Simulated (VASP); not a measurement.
# Nb4HCS8O in VASP: further runs

Runs on Nb4HCS8O. Level: PBE+D3(BJ). Tasks: single point.

Program: VASP 6.6.1. These are calculated values, not measurements. Logs are shortened: lines on timing, memory, paths and dates and some standing lists are left out, and cuts for length are marked.

## 1. Starting point

The cell holds a slab with vacuum, 15 atoms: a = 6.700 Å, b = 6.700 Å, c = 15.150 Å, α = 90.00°, β = 90.00°, γ = 120.00°.

The cell was built by a generator and needn't be a form met in nature.

## 2. Single point, PBE+D3(BJ)

INCAR

```
  PREC = Accurate
  ENCUT = 520
  EDIFF = 1E-7
  ISMEAR = -1
  SIGMA = 0.05
  LREAL = Auto
  LASPH = T
  NELM = 100
  ALGO = Fast
  ISIF = 2
  LWAVE = F
  LCHARG = F
  GGA = PE
  IVDW = 12
  NBANDS = 68
```

KPOINTS

```
Automatic mesh
0
Gamma
  3 3 1
```

POSCAR

```
Nb4HCS8O
1.0
    6.7000000000      0.0000000000      0.0000000000
   -3.3500000000      5.8023700000      0.0000000000
    0.0000000000      0.0000000000     15.1500000000
Nb S C H O
4 8 1 1 1
Direct
    0.0196364211     -0.0052047698      0.1636039604
    0.0751635832      0.5042077634      0.1681518152
    0.5432914112     -0.0238350881      0.1585082508
    0.5327298295      0.4986238382      0.1531419142
    0.4121714868      0.1764623766      0.2533993399
    0.3639146740      0.1820980048      0.0586534653
    0.3880575582      0.6427718329      0.2688646865
    0.3807093732      0.6667620300      0.0486006601
    0.8765826890      0.1614340347      0.2623498350
    0.8627485704      0.1675866930      0.0589306931
    0.8912603338      0.6881326079      0.2671617162
    0.8916753046      0.6817386689      0.0611089109
    0.3846112651      0.2060882019      0.3778151815
    0.4913796936      0.4087295364      0.3850033003
    0.2570859362      0.0491867978      0.4179537954
```

Potentials or basis: VASP PAW PBE potentials, release 64 (Nb_sv, S, C, H, O).

Command:

```bash
$ cat potpaw_PBE.64/Nb_sv/POTCAR potpaw_PBE.64/S/POTCAR potpaw_PBE.64/C/POTCAR potpaw_PBE.64/H/POTCAR potpaw_PBE.64/O/POTCAR > POTCAR
$ mpirun -np 1 vasp_std > vasp.out
```

OUTCAR:

```text
PREC = Accurate
   ENCUT = 520
   EDIFF = 1E-7
   ISMEAR = -1
   LREAL = Auto
   LASPH = T
   NELM = 100
   ISIF = 2
   GGA = PE
   IVDW = 12
 IVDW          = 12

 ion  position               nearest neighbor table
   1  0.020  0.995  0.164-   9 2.34  11 2.38  12 2.40  10 2.49   6 2.56   5 2.65
   2  0.075  0.504  0.168-   7 2.37   9 2.45   8 2.54  10 2.58  11 2.61  12 2.65
   3  0.543  0.976  0.159-  10 2.40   5 2.41   8 2.45   9 2.50   7 2.56   6 2.70
   4  0.533  0.499  0.153-   6 2.33   5 2.42   7 2.43   8 2.44  12 2.51  11 2.70
   5  0.412  0.176  0.253-  13 1.91   3 2.41   4 2.42   1 2.65
   6  0.364  0.182  0.059-   4 2.33   1 2.56   3 2.70
   7  0.388  0.643  0.269-   2 2.37   4 2.43   3 2.56
   8  0.381  0.667  0.049-   4 2.44   3 2.45   2 2.54
   9  0.877  0.161  0.262-   1 2.34   2 2.45   3 2.50
  10  0.863  0.168  0.059-   3 2.40   1 2.49   2 2.58
  11  0.891  0.688  0.267-   1 2.38   2 2.61   4 2.70
  12  0.892  0.682  0.061-   1 2.40   4 2.51   2 2.65
  13  0.385  0.206  0.378-  15 1.14  14 1.18   5 1.91
  14  0.491  0.409  0.385-  13 1.18
  15  0.257  0.049  0.418-  13 1.14

  LATTYP: Found a hexagonal cell.
 ALAT       =     6.7000000000
 C/A-ratio  =     2.2611940299

  Lattice vectors:

 A1 = (   6.7000000000,   0.0000000000,   0.0000000000)
 A2 = (  -3.3500000000,   5.8023700000,   0.0000000000)
 A3 = (   0.0000000000,   0.0000000000,  15.1500000000)

Analysis of symmetry for initial positions (statically):
=====================================================================
 Subroutine PRICEL returns:
 Original cell was already a primitive cell.

 Routine SETGRP: Setting up the symmetry group for a
 hexagonal supercell.

 Subroutine GETGRP returns: Found  1 space group operations
 (whereof  1 operations were pure point group operations)
 out of a pool of 24 trial point group operations.

The static configuration has the point symmetry C_1 .

Analysis of symmetry for dynamics (positions and initial velocities):
=====================================================================
 Subroutine PRICEL returns:
 Original cell was already a primitive cell.

 Routine SETGRP: Setting up the symmetry group for a
 hexagonal supercell.

 Subroutine GETGRP returns: Found  1 space group operations
 (whereof  1 operations were pure point group operations)
 out of a pool of 24 trial point group operations.

The dynamic configuration has the point symmetry C_1 .

 Subroutine INISYM returns: Found  1 space group operations
 (whereof  1 operations are pure point group operations),
 and found     1 'primitive' translations

----------------------------------------------------------------------------------------

                                     Primitive cell

  volume of cell :     588.9696

  direct lattice vectors                    reciprocal lattice vectors
     6.700000000  0.000000000  0.000000000     0.149253731  0.086171685  0.000000000
    -3.350000000  5.802370000  0.000000000     0.000000000  0.172343370  0.000000000
     0.000000000  0.000000000 15.150000000     0.000000000  0.000000000  0.066006601

  length of vectors
     6.700000000  6.699999822 15.150000000     0.172343365  0.172343370  0.066006601

  position of ions in fractional coordinates (direct lattice)
     0.019636421  0.994795230  0.163603960
     0.075163583  0.504207763  0.168151815
     0.543291411  0.976164912  0.158508251
     0.532729829  0.498623838  0.153141914
     0.412171487  0.176462377  0.253399340
     0.363914674  0.182098005  0.058653465
     0.388057558  0.642771833  0.268864687
     0.380709373  0.666762030  0.048600660
     0.876582689  0.161434035  0.262349835
     0.862748570  0.167586693  0.058930693
     0.891260334  0.688132608  0.267161716
     0.891675305  0.681738669  0.061108911
     0.384611265  0.206088202  0.377815181
     0.491379694  0.408729536  0.385003300
     0.257085936  0.049186798  0.417953795

  ion indices of the primitive-cell ions
   primitive index   ion index
                 1           1
                 2           2
                 3           3
                 4           4
                 5           5
                 6           6
                 7           7
                 8           8
                 9           9
                10          10
                11          11
                12          12
                13          13
                14          14
                15          15

----------------------------------------------------------------------------------------

 KPOINTS: Automatic mesh

Automatic generation of k-mesh.
 Grid dimensions read from file:
 generate k-points for:    3    3    1

 Generating k-lattice:

  Cartesian coordinates                     Fractional coordinates (reciprocal lattice)
     0.049751244  0.028723895  0.000000000     0.333333333  0.000000000  0.000000000
     0.000000000  0.057447790  0.000000000     0.000000000  0.333333333  0.000000000
     0.000000000  0.000000000  0.066006601     0.000000000  0.000000000  1.000000000

  Length of vectors
     0.057447788  0.057447790  0.066006601

  Shift w.r.t. Gamma in fractional coordinates (k-lattice)
     0.000000000  0.000000000  0.000000000

 Subroutine IBZKPT returns following result:
 ===========================================

 Found      5 irreducible k-points:

 Following reciprocal coordinates:
            Coordinates               Weight
  0.000000  0.000000  0.000000      1.000000
  0.333333 -0.000000  0.000000      2.000000
  0.000000  0.333333  0.000000      2.000000
 -0.333333  0.333333  0.000000      2.000000
  0.333333  0.333333  0.000000      2.000000
   k-points           NKPTS =      5   k-points in BZ     NKDIM =      5   number of bands    NBANDS=     68
   number of dos      NEDOS =    301   number of ions     NIONS =     15
   total plane-waves  NPLWV = 300000
   dimension x,y,z NGX =    50 NGY =   50 NGZ =  120
   dimension x,y,z NGXF=   100 NGYF=  100 NGZF=  240
   ions per type =               4   8   1   1   1
   NGX,Y,Z   is equivalent  to a cutoff of  12.41, 12.41, 13.17 a.u.
   NGXF,Y,Z  is equivalent  to a cutoff of  24.81, 24.81, 26.34 a.u.
 SYSTEM =  unknown system
   PREC   = accura    normal or accurate (medium, high low for compatibility)
   ISTART =      0    job   : 0-new  1-cont  2-samecut
   ICHARG =      2    charge: 1-file 2-atom 10-const
   ISPIN  =      1    spin polarized calculation?
   LNONCOLLINEAR =      F non collinear calculations
   LSORBIT =      F    spin-orbit coupling
   LASPH  =      T    aspherical Exc in radial PAW
   ENCUT  =  520.0 eV  38.22 Ry    6.18 a.u.  12.46 12.46 28.17*2*pi/ulx,y,z
   NELM   =    100;   NELMIN=  2; NELMDL= -5     # of ELM steps
   EDIFF  = 0.1E-06   stopping-criterion for ELM
   LREAL  =      T    real-space projection
   EDIFFG = 0.1E-05   stopping-criterion for IOM
   NSW    =      0    number of steps for IOM
   IBRION =     -1    ionic relax: 0-MD 1-quasi-New 2-CG
   NFREE  =      0    steps in history (QN), initial steepest desc. (CG)
   ISIF   =      2    stress and relaxation
   ISYM   =      2    0-nonsym 1-usesym 2-fastsym
   POTIM  = 0.5000    time-step for ionic-motion
   TEBEG  =    0.0;   TEEND  =   0.0 temperature during run
   PSTRESS=    0.0 pullay stress
   NELECT =     111.0000    total number of electrons
   NUPDOWN=      -1.0000    fix difference up-down
   EMIN   =  10.00;   EMAX   =-10.00  energy-range for DOS
   EFERMI =   0.00;   METHOD = LEGACY
   ISMEAR =    -1;   SIGMA  =   0.05  broadening in eV -4-tet -1-fermi 0-gaus
   EFERMI_NEDOS =   21; number of points for ismear=-14 and -15
   IALGO  =     68    algorithm
   IMIX   =      4    mixing-type and parameters
     AMIX     =   0.40;   BMIX     =  1.00
     AMIX_MAG =   1.60;   BMIX_MAG =  1.00
  volume/ion in A,a.u.               =      39.26       264.97
  Fermi-wavevector in a.u.,A,eV,Ry     =   0.938609  1.773714 11.986563  0.880987
  Thomas-Fermi vector in A             =   2.065838
   LORBIT       =      0    0 simple, 1 ext, 2 COOP (PROOUT), +10 PAW based schemes
   GGA     = PE    functional components
   LHFCALC =     F    Hartree Fock is set to
   AEXX    =    0.0000 exact exchange contribution
   IVDW    =    12    specifies the selected vdW correction
   LEPSILON=     F    determine dielectric tensor
   LRPA    =     F    only Hartree local field effects (RPA)
 non-spin polarized calculation
 RMM-DIIS sequential band-by-band and
  energy-cutoff  :      520.00
  volume of cell :      588.97
 maximum number of plane-waves:     15909
 NGX is ok and might be reduce to    50
   NGX = 25   NGY = 25   NGZ = 57

 number of electron     110.9999997 magnetization

 Free energy of the ion-electron system (eV)
  ---------------------------------------------------
  ext. energy  EPLUGINS =         0.00000000
  ---------------------------------------------------
  free energy    TOTEN  =      -103.87564072 eV

  energy without entropy =     -103.82817245  energy(sigma->0) =     -103.85190658

 E-fermi :  -0.3565     XC(G=0):  -5.2218

 val. band max:       -0.4217307207   @ k =   0.0000   0.0000   0.0000
 cond. band min:      -0.3549041276   @ k =   0.3333  -0.0000   0.0000
 fundamental gap:      0.0668265930
 Fermi energy:        -0.3564723055

 k-point     1 :       0.0000    0.0000    0.0000
  band No.  band energies     occupation
      1     -55.4563      2.00000
      2     -55.4303      2.00000
      3     -55.3477      2.00000
      4     -55.3343      2.00000
      5     -31.8413      2.00000
      6     -31.7223      2.00000
[... 59 lines left out ...]
     66       2.7043      0.00000
     67       2.9165      0.00000
[... 278 lines left out ...]
     66       2.6668      0.00000
     67       2.7955      0.00000
 [bands above 67 left out]

------------------------ aborting loop because EDIFF is reached ----------------------------------------

 Edisp (eV)   -3.95298

 E8    (eV) :    -1.7005

  FORCE on cell =-STRESS in cart. coord.  units (eV):
  Direction    XX          YY          ZZ          XY          YZ          ZX
  --------------------------------------------------------------------------------------
  -------------------------------------------------------------------------------------
  Total      -1.75457     1.12199     1.89995    -0.32731     0.71966    -5.13886
  in kB      -4.77297     3.05215     5.16844    -0.89037     1.95770   -13.97928
  external pressure =        1.15 kB  Pullay stress =        0.00 kB

 VOLUME and BASIS-vectors are now :
 -----------------------------------------------------------------------------
  energy-cutoff  :      520.00
  volume of cell :      588.97
      direct lattice vectors                 reciprocal lattice vectors
     6.700000000  0.000000000  0.000000000     0.149253731  0.086171685  0.000000000
    -3.350000000  5.802370000  0.000000000     0.000000000  0.172343370  0.000000000
     0.000000000  0.000000000 15.150000000     0.000000000  0.000000000  0.066006601

 POSITION                                       TOTAL-FORCE (eV/Angst)
 -----------------------------------------------------------------------------------
     -3.20100      5.77217      2.47860         1.905239      0.478878     -1.070336
     -1.18550      2.92560      2.54750        -2.134991      0.306492     -1.440826
      0.36990      5.66407      2.40140        -0.084694      0.466846     -0.096894
      1.89890      2.89320      2.32010         1.472984      2.071983      0.762652
      2.17040      1.02390      3.83900        -1.089937     -0.761863     -0.055986
      1.82820      1.05660      0.88860         0.712175     -1.623578     -0.029970
      0.44670      3.72960      4.07330        -0.269516      0.817373      0.013881
      0.31710      3.86880      0.73630        -0.435927     -0.341128      0.733426
      5.33230      0.93670      3.97460        -0.766869      0.276717      0.921410
      5.21900      0.97240      0.89280         0.464089      0.332818      0.144680
      3.66620      3.99280      4.04750         0.196692     -1.367600     -0.264103
      3.69040      3.95570      0.92580         0.081380     -0.870243      0.050261
      1.88650      1.19580      5.72390         0.926094      5.121043     -3.389170
      1.92300      2.37160      5.83280         0.011359     -1.661907      0.625443
      1.55770      0.28540      6.33200        -0.988078     -3.245830      3.095533
 -----------------------------------------------------------------------------------
    total drift:                               -0.000670      0.009842     -0.006455

  FREE ENERGIE OF THE ION-ELECTRON SYSTEM (eV)
  ---------------------------------------------------
  free  energy   TOTEN  =      -107.8286201870 eV

  energy  without entropy=     -107.7811519091  energy(sigma->0) =     -107.80488605
```

It took 18 min on 1 thread of Intel Xeon Platinum 8488C (Sapphire Rapids), shared host; peak memory 0.72 GiB.

What came out:

- Free energy: -107.8286 eV
- Largest force: 6.210 eV/Å
- Band gap on the k mesh: none (metal or under the smearing width)
- Dispersion energy per atom: -0.264 eV

Forces on the atoms (eV/Å):
```
Nb   1.905  0.479 -1.070
Nb  -2.135  0.306 -1.441
Nb  -0.085  0.467 -0.097
Nb   1.473  2.072  0.763
S   -1.090 -0.762 -0.056
S    0.712 -1.624 -0.030
S   -0.270  0.817  0.014
S   -0.436 -0.341  0.733
S   -0.767  0.277  0.921
S    0.464  0.333  0.145
S    0.197 -1.368 -0.264
S    0.081 -0.870  0.050
C    0.926  5.121 -3.389
H    0.011 -1.662  0.625
O   -0.988 -3.246  3.096
```

Levels at points of the mesh, in eV from the Fermi level:
| k point | band 51 | band 52 | band 53 | band 54 | band 55 | band 56 | band 57 | band 58 | band 59 | band 60 |
| --- | --- | --- | --- | --- | --- | --- | --- | --- | --- | --- |
| (0.00, 0.00, 0.00) | -1.25 | -1.20 | -1.09 | -0.40 | -0.19 | -0.07 | 0.63 | 1.62 | 2.20 | 2.38 |

Caveat: the k mesh is coarse (spacing up to 0.36 Å⁻¹), so the values aren't converged; the standard files for N, O and F lose accuracy on very short bonds; an odd number of electrons without spin polarisation forces a metal; a magnetic or distorted state may lie lower.

## 3. Single point, PBE+D3(BJ)

INCAR

```
SYSTEM = Nb4HCS8O
PREC = Accurate
ENCUT = 520
EDIFF = 1E-6
ISMEAR = -1
SIGMA = 0.05
LREAL = Auto
LASPH = .True.
NELM = 100
ALGO = Fast
ISIF = 2
LWAVE = .False.
LCHARG = .False.
GGA = PE
IVDW = 12
NBANDS = 68
```

KPOINTS

```
Automatic mesh
0
Gamma
  3 3 1
  0 0 0
```

POSCAR

```
Nb4HCS8O
1.0
    6.7000000000      0.0000000000      0.0000000000
   -3.3500000000      5.8023700000      0.0000000000
    0.0000000000      0.0000000000     15.1500000000
Nb S C H O
4 8 1 1 1
Direct
    0.0298147531      0.0004653271      0.1619009901
    0.0801643797      0.5110153265      0.1685412541
    0.5385210137     -0.0285400621      0.1569636964
    0.5384033394      0.5052245893      0.1515577558
    0.4003744858      0.1665698671      0.2571089109
    0.3520775677      0.1569014041      0.0540462046
    0.3975457323      0.6464944497      0.2715115512
    0.3721595971      0.6610057614      0.0501056106
    0.8636981816      0.1648291991      0.2695907591
    0.8645787138      0.1739633977      0.0609570957
    0.8866949128      0.6726734076      0.2669900990
    0.8906452316      0.6733800154      0.0642376238
    0.3692630561      0.2176007390      0.3710759076
    0.4658584059      0.3806720357      0.3943168317
    0.2554336960      0.0612853024      0.4172145215
```

Potentials or basis: VASP PAW PBE potentials, release 64 (Nb_sv, S, C, H, O).

Command:

```bash
$ cat potpaw_PBE.64/Nb_sv/POTCAR potpaw_PBE.64/S/POTCAR potpaw_PBE.64/C/POTCAR potpaw_PBE.64/H/POTCAR potpaw_PBE.64/O/POTCAR > POTCAR
$ mpirun -np 1 vasp_std > vasp.out
```

Run time: 14 min. Hardware: 1 thread of Intel Xeon Platinum 8488C (Sapphire Rapids), shared host; peak memory 0.7 GiB.

Results (log left out):

* Free energy: -108.0410 eV
* Largest force: 3.763 eV/Å
* Band gap on the k mesh: none (metal or under the smearing width)
* Dispersion energy per atom: -0.263 eV

Forces on the atoms (eV/Å):
```
Nb   0.282  0.002  0.480
Nb  -2.166 -0.833 -0.354
Nb   0.071  0.731  0.825
Nb   0.991 -0.085  1.021
S   -1.047  0.435 -1.897
S    0.858  0.035  0.949
S   -0.478  0.694 -0.723
S    0.089 -0.105  0.187
S    0.538 -0.049 -0.885
S    0.608  0.171  0.181
S    0.005 -0.218 -0.758
S    0.142 -0.370 -0.367
C    0.710 -1.461 -1.337
H    0.301  3.705  0.585
O   -0.905 -2.651  2.093
```

Levels at points of the mesh, in eV from the Fermi level:
```tsv
k point	band 52	band 53	band 54	band 55	band 56	band 57	band 58	band 59
(0.00, 0.00, 0.00)	-1.19	-0.99	-0.38	-0.34	-0.11	0.54	1.58	2.23
```

Caveat: the k mesh is coarse (spacing up to 0.36 Å⁻¹), so the values aren't converged; the standard files for N, O and F lose accuracy on very short bonds; an odd number of electrons without spin polarisation forces a metal; a magnetic or distorted state may lie lower.
